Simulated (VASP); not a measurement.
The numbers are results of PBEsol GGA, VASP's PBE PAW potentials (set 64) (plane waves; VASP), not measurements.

A VASP calculation is set up with these files.

### INCAR
```
ALGO  =  Normal
EDIFF  =  1E-7
ENCUT  =  400
GGA  =  PS
ICHARG  =  11
ISMEAR  =  0
LASPH  =  T
LCHARG  =  F
LMAXMIX  =  4
LORBIT  =  11
LREAL  =  F
LWAVE  =  F
NELM  =  100
PREC  =  Accurate
SIGMA  =  0.05
SYSTEM  =  BaSi2
```

POSCAR:
```
BaSi2
1
    4.0416466040     0.0000000000     0.0000000000
   -2.0208233021     3.5001684640    -0.0000000000
    0.0000000000    -0.0000000000     5.2611640395
Ba Si
1 2
Direct
  0.0000000000   0.0000000000   0.0000000000
  0.6666670000   0.3333330000   0.5634286959
  0.3333330000   0.6666670000   0.4365713041
```

### KPOINTS
```
k-points along high-symmetry lines
10
Line-mode
Reciprocal
  0.000000   0.000000   0.000000 ! GAMMA
  0.500000   0.000000   0.000000 ! M

  0.500000   0.000000   0.000000 ! M
  0.333333   0.333333   0.000000 ! K

  0.333333   0.333333   0.000000 ! K
  0.000000   0.000000   0.000000 ! GAMMA

  0.000000   0.000000   0.000000 ! GAMMA
  0.000000   0.000000   0.500000 ! A

  0.000000   0.000000   0.500000 ! A
  0.500000   0.000000   0.500000 ! L

  0.500000   0.000000   0.500000 ! L
  0.333333   0.333333   0.500000 ! H

  0.333333   0.333333   0.500000 ! H
  0.000000   0.000000   0.500000 ! A

  0.500000   0.000000   0.500000 ! L
  0.500000   0.000000   0.000000 ! M

  0.333333   0.333333   0.500000 ! H
  0.333333   0.333333   0.000000 ! K
```

POTCAR, in this order: Ba_sv Si (PBE.64 set). Program: vasp_std. Read from the step before: CHGCAR.

Output

**OUTCAR**
```
 ion  position               nearest neighbor table
   1  0.000  0.000  0.000-   2 3.27   3 3.27   3 3.27   2 3.27   2 3.27   3 3.27   2 3.77   3 3.77
                             3 3.77   2 3.77   2 3.77   3 3.77
   2  0.667  0.333  0.563-   3 2.43   3 2.43   3 2.43   1 3.27   1 3.27   1 3.27   1 3.77   1 3.77
                             1 3.77
   3  0.333  0.667  0.437-   2 2.43   2 2.43   2 2.43   1 3.27   1 3.27   1 3.27   1 3.77   1 3.77
                             1 3.77
  LATTYP: Found a hexagonal cell.
 ALAT       =     4.0416466040
 C/A-ratio  =     1.3017377705
 Subroutine PRICEL returns:
 Original cell was already a primitive cell.
 Subroutine GETGRP returns: Found 12 space group operations
The static configuration has the point symmetry D_3d.
The dynamic configuration has the point symmetry D_3d.
 Subroutine INISYM returns: Found 12 space group operations
   k-points           NKPTS =     90   k-points in BZ     NKDIM =     90   number of bands    NBANDS=     13
   number of dos      NEDOS =    301   number of ions     NIONS =      3
   total plane-waves  NPLWV =  28224
   dimension x,y,z NGX =    28 NGY =   28 NGZ =   36
   dimension x,y,z NGXF=    56 NGYF=   56 NGZF=   72
   ions per type =               1   2
   PREC   = accura    normal or accurate (medium, high low for compatibility)
   ISTART =      0    job   : 0-new  1-cont  2-samecut
   ICHARG =     11    charge: 1-file 2-atom 10-const
   ISPIN  =      1    spin polarized calculation?
   LNONCOLLINEAR =      F non collinear calculations
   LSORBIT =      F    spin-orbit coupling
   INIWAV =      1    electr: 0-lowe 1-rand  2-diag
   ENCUT  =  400.0 eV  29.40 Ry    5.42 a.u.   6.59  6.59  8.58*2*pi/ulx,y,z
   NELM   =    100;   NELMIN=  2; NELMDL= -5     # of ELM steps
   EDIFF  = 0.1E-06   stopping-criterion for ELM
   LREAL  =      F    real-space projection
   NLSPLINE    = F    spline interpolate recip. space projectors
   LMAXMIX     =    4 max onsite mixed and CHGCAR
   VOSKOWN=      0    Vosko Wilk Nusair interpolation
   EDIFFG = 0.1E-05   stopping-criterion for IOM
   NSW    =      0    number of steps for IOM
   NBLOCK =      1;   KBLOCK =      1    inner block; outer block
   IBRION =     -1    ionic relax: 0-MD 1-quasi-New 2-CG
...
```

File OSZICAR:
```
       N       E                     dE             d eps       ncg     rms          rms(c)
DAV:   1     0.665916337044E+02    0.66592E+02   -0.66448E+03  2340   0.967E+02
DAV:   2    -0.101593996870E+02   -0.76751E+02   -0.73715E+02  3121   0.169E+02
DAV:   3    -0.141688466353E+02   -0.40094E+01   -0.39580E+01  3242   0.398E+01
DAV:   4    -0.142496040060E+02   -0.80757E-01   -0.80686E-01  3044   0.602E+00
DAV:   5    -0.142520817162E+02   -0.24777E-02   -0.24775E-02  3518   0.795E-01
DAV:   6    -0.142521085668E+02   -0.26851E-04   -0.26850E-04  3109   0.758E-02
DAV:   7    -0.142521097567E+02   -0.11899E-05   -0.11900E-05  3396   0.975E-03
DAV:   8    -0.142521098089E+02   -0.52228E-07   -0.52272E-07  2260   0.135E-03
   1 F= -.14252110E+02 E0= -.14251196E+02  d E =-.182841E-02
```

### OUTCAR
```
 val. band max:        5.2106783829   @ k =   0.5000   0.0000   0.3333

 cond. band min:       5.2292855531   @ k =   0.1111   0.1111   0.5000



 k-point     1 :       0.0000    0.0000    0.0000
  band No.  band energies     occupation
      1     -22.5204      2.00000
      2      -8.0562      2.00000
      3      -7.3450      2.00000
      4      -7.3450      2.00000
      5      -5.8441      2.00000
      6       2.3505      2.00000
      7       3.3392      2.00000
      8       3.3392      2.00000
      9       4.0292      2.00000
     10       5.4886      0.00000
     11       7.2440      0.00000
     12       7.2440      0.00000
     13       8.6292      0.00000

 k-point     2 :       0.0556    0.0000    0.0000
  band No.  band energies     occupation
      1     -22.5173      2.00000
      2      -8.0487      2.00000
      3      -7.3917      2.00000
      4      -7.3523      2.00000
      5      -5.7923      2.00000
      6       2.2309      2.00000
      7       3.1421      2.00000
      8       3.3002      2.00000
      9       4.0968      2.00000
     10       5.7626      0.00000
     11       7.0968      0.00000
     12       7.2952      0.00000
     13       8.5643      0.00000

 k-point     3 :       0.1111    0.0000    0.0000
  band No.  band energies     occupation
      1     -22.5084      2.00000
      2      -8.0268      2.00000
      3      -7.5162      2.00000
      4      -7.3730      2.00000
      5      -5.6483      2.00000
      6       1.8228      2.00000
      7       2.8485      2.00000
      8       3.1932      2.00000
      9       4.2825      2.00000
     10       6.1326      0.00000
     11       7.0402      0.00000
     12       7.4381      0.00000
     13       8.3555      0.00000

 k-point     4 :       0.1667    0.0000    0.0000
  band No.  band energies     occupation
      1     -22.4946      2.00000
      2      -7.9930      2.00000
      3      -7.6869      2.00000
      4      -7.4045      2.00000
...
```

The density is held fixed in this step, so its total energy and stress have no physical meaning. Unless said otherwise, spin-orbit coupling is left out, though it shifts the bands of the heavy elements here.

The structure comes from a computed database's BaSi2 entry (P-3m1); how it stands against other phases isn't given here. It was relaxed first.
